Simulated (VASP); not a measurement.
Computed with optB86b-vdW, VASP's PBE PAW potentials (set 64) (plane waves; VASP 6.6.1).

VASP ran on this input.

**POSCAR**
```
PbI2
1.0
  2.3041159347  -3.9908460260   0.0000000000
  2.3041159347   3.9908460260   0.0000000000
  0.0000000000   0.0000000000   7.1050074745
Pb I
1 2
Direct
  0.0000000000   0.0000000000   0.0000000000
  0.3333330000   0.6666670000   0.2693141489
  0.6666670000   0.3333330000   0.7306858511
```

INCAR:
```
! general
SYSTEM   = PbI2
PREC     = Accurate
ENCUT    = 520   ! plane-wave cut-off (eV)
LREAL    = F   ! projection in real space or not
LASPH    = T

! electronic loop
EDIFF    = 1E-7   ! SCF stop (eV)
NELM     = 100   ! most electronic steps
ALGO     = Normal   ! blocked Davidson
LMAXMIX  = 4

! smearing
ISMEAR   = 0   ! Gaussian
SIGMA    = 0.05

! functional
GGA      = MK
LUSE_VDW = T
AGGAC    = 0.0
PARAM1   = 0.1234
PARAM2   = 1.0

! ions
IBRION   = 2
NSW      = 30   ! most ionic steps
ISIF     = 4
EDIFFG   = -0.01   ! ionic stop

! output
LWAVE    = F
LCHARG   = F
```

**KPOINTS**
```
Automatic mesh
0
Gamma
 6 6 3
0 0 0
```

POTCAR, in this order: Pb_d I (PBE.64 set). Program: vasp_std.

Output of the run:

**OSZICAR**
```
       N       E                     dE             d eps       ncg     rms          rms(c)
DAV:   1     0.239181114489E+03    0.23918E+03   -0.11873E+04   612   0.136E+03
DAV:   2     0.213828350258E+02   -0.21780E+03   -0.21253E+03   682   0.329E+02
DAV:   3    -0.107144876947E+01   -0.22454E+02   -0.22162E+02   798   0.110E+02
DAV:   4    -0.183202459403E+01   -0.76058E+00   -0.75957E+00   818   0.249E+01
DAV:   5    -0.184746622134E+01   -0.15442E-01   -0.15441E-01   766   0.310E+00    0.319E+00
DAV:   6    -0.163230545915E+01    0.21516E+00   -0.58119E-01   762   0.518E+00    0.214E+00
DAV:   7    -0.162860552186E+01    0.36999E-02   -0.18629E-01   752   0.218E+00    0.105E+00
DAV:   8    -0.163194573966E+01   -0.33402E-02   -0.23483E-02   634   0.145E+00    0.193E-01
DAV:   9    -0.163195393293E+01   -0.81933E-05   -0.41258E-03   658   0.486E-01    0.871E-02
DAV:  10    -0.163212290330E+01   -0.16897E-03   -0.48003E-04   650   0.175E-01    0.313E-02
DAV:  11    -0.163215441210E+01   -0.31509E-04   -0.64509E-05   662   0.513E-02    0.119E-02
DAV:  12    -0.163215480010E+01   -0.38800E-06   -0.11574E-05   732   0.209E-02    0.481E-03
DAV:  13    -0.163215486804E+01   -0.67932E-07   -0.95079E-07   676   0.556E-03
   1 F= -.16321549E+01 E0= -.16321549E+01  d E =-.163215E+01
       N       E                     dE             d eps       ncg     rms          rms(c)
DAV:   1    -0.163323740064E+01   -0.10826E-02   -0.53269E-02   620   0.963E-01    0.753E-02
DAV:   2    -0.163343389420E+01   -0.19649E-03   -0.21888E-03   638   0.261E-01    0.266E-02
DAV:   3    -0.163343300140E+01    0.89280E-06   -0.45274E-05   728   0.518E-02    0.219E-02
DAV:   4    -0.163343187717E+01    0.11242E-05   -0.44938E-06   682   0.126E-02    0.100E-02
DAV:   5    -0.163343204562E+01   -0.16845E-06   -0.14171E-06   788   0.749E-03    0.174E-03
DAV:   6    -0.163343220260E+01   -0.15699E-06   -0.17196E-07   440   0.293E-03    0.215E-03
DAV:   7    -0.163343219769E+01    0.49140E-08   -0.20667E-08   318   0.177E-03
   2 F= -.16334322E+01 E0= -.16334322E+01  d E =-.127733E-02
       N       E                     dE             d eps       ncg     rms          rms(c)
DAV:   1    -0.163397691038E+01   -0.54471E-03   -0.47953E-01   616   0.289E+00    0.230E-01
DAV:   2    -0.163574049806E+01   -0.17636E-02   -0.19680E-02   642   0.779E-01    0.773E-02
DAV:   3    -0.163572834849E+01    0.12150E-04   -0.38252E-04   726   0.148E-01    0.636E-02
DAV:   4    -0.163571564546E+01    0.12703E-04   -0.41083E-05   674   0.378E-02    0.292E-02
DAV:   5    -0.163571509111E+01    0.55435E-06   -0.12224E-05   766   0.220E-02    0.499E-03
DAV:   6    -0.163571565876E+01   -0.56765E-06   -0.15829E-06   690   0.851E-03    0.693E-03
DAV:   7    -0.163571564034E+01    0.18421E-07   -0.47987E-08   324   0.175E-03
   3 F= -.16357156E+01 E0= -.16357156E+01  d E =-.356077E-02
       N       E                     dE             d eps       ncg     rms          rms(c)
DAV:   1    -0.163557635622E+01    0.13930E-03   -0.11088E-01   616   0.139E+00    0.109E-01
DAV:   2    -0.163598824065E+01   -0.41188E-03   -0.45832E-03   644   0.376E-01    0.377E-02
DAV:   3    -0.163598548593E+01    0.27547E-05   -0.88831E-05   722   0.713E-02    0.311E-02
DAV:   4    -0.163598284577E+01    0.26402E-05   -0.95968E-06   694   0.182E-02    0.143E-02
DAV:   5    -0.163598296500E+01   -0.11923E-06   -0.28870E-06   770   0.107E-02    0.246E-03
DAV:   6    -0.163598320228E+01   -0.23728E-06   -0.37964E-07   584   0.416E-03    0.333E-03
DAV:   7    -0.163598319452E+01    0.77671E-08   -0.16074E-08   316   0.118E-03
   4 F= -.16359832E+01 E0= -.16359832E+01  d E =-.382833E-02
       N       E                     dE             d eps       ncg     rms          rms(c)
DAV:   1    -0.163672256700E+01   -0.73936E-03   -0.40661E-02   614   0.142E+00    0.133E-01
DAV:   2    -0.163636976190E+01    0.35281E-03   -0.15714E-03   774   0.411E-01    0.765E-02
DAV:   3    -0.163616831537E+01    0.20145E-03   -0.27215E-04   696   0.185E-01    0.342E-02
DAV:   4    -0.163614593492E+01    0.22380E-04   -0.71048E-05   860   0.935E-02    0.727E-03
DAV:   5    -0.163614631601E+01   -0.38109E-06   -0.54636E-06   862   0.210E-02    0.435E-03
DAV:   6    -0.163614650960E+01   -0.19359E-06   -0.28958E-07   536   0.446E-03    0.145E-03
DAV:   7    -0.163614657900E+01   -0.69399E-07   -0.79244E-08   368   0.228E-03
   5 F= -.16361466E+01 E0= -.16361466E+01  d E =-.163384E-03
       N       E                     dE             d eps       ncg     rms          rms(c)
DAV:   1    -0.164111934867E+01   -0.49728E-02   -0.33544E-01   614   0.408E+00    0.385E-01
DAV:   2    -0.163818031220E+01    0.29390E-02   -0.12877E-02   678   0.105E+00    0.219E-01
DAV:   3    -0.163654480546E+01    0.16355E-02   -0.22413E-03   688   0.438E-01    0.997E-02
DAV:   4    -0.163633688294E+01    0.20792E-03   -0.52005E-04   828   0.259E-01    0.215E-02
DAV:   5    -0.163634083033E+01   -0.39474E-05   -0.54789E-05   790   0.623E-02    0.132E-02
DAV:   6    -0.163634242729E+01   -0.15970E-05   -0.23395E-06   616   0.128E-02    0.467E-03
DAV:   7    -0.163634309384E+01   -0.66655E-06   -0.74736E-07   650   0.649E-03    0.160E-03
DAV:   8    -0.163634316903E+01   -0.75193E-07   -0.68206E-08   360   0.200E-03
   6 F= -.16363432E+01 E0= -.16363432E+01  d E =-.359975E-03
```

**OUTCAR**
```
------------------------ aborting loop because EDIFF is reached ----------------------------------------
  FORCE on cell =-STRESS in cart. coord.  units (eV):
  Direction    XX          YY          ZZ          XY          YZ          ZX
  --------------------------------------------------------------------------------------
  Total       -0.3287476     -0.3287476     -0.3292949      0.0000000      0.0000000      0.0000000
  in kB       -4.0309674     -4.0309677     -4.0376783      0.0000000      0.0000000      0.0000000
  external PRESSURE =      -4.0332044 kB  Pullay stress =       0.0000000 kB
  volume of cell :      130.67
      direct lattice vectors                 reciprocal lattice vectors
     2.296148757 -3.977046436  0.000000000     0.217755927 -0.125721439 -0.000000000
     2.296148757  3.977046436 -0.000000000     0.217755927  0.125721439  0.000000000
    -0.000000000 -0.000000000  7.154398988    -0.000000000  0.000000000  0.139774145
  FREE ENERGIE OF THE ION-ELECTRON SYSTEM (eV)
  ---------------------------------------------------
  free  energy   TOTEN  =        -1.6363431690 eV

  energy  without entropy=       -1.6363431690  energy(sigma->0) =       -1.63634317

 reached required accuracy - stopping structural energy minimisation
```
(Selected blocks of OUTCAR.)

File CONTCAR:
```
PbI2
   1.00000000000000
     2.2961487570105694   -3.9770464362737292    0.0000000000000000
     2.2961487570105694    3.9770464362737292   -0.0000000000000000
    -0.0000000000000000   -0.0000000000000001    7.1543989884219803
  Pb              I
     1     2
Direct
     0.0000000000000000    1.0000000000000000    0.0000000000000000
     0.3333330000000032    0.6666669999999968    0.2643894112241836
     0.6666669999999968    0.3333330000000032    0.7356105887758164
```

The compound is PbI2 in the 1T layered structure. This cell is one point of a volume scan, at 1.03 of the reference volume. Symmetry was kept, so distortions that lower it aren't found.
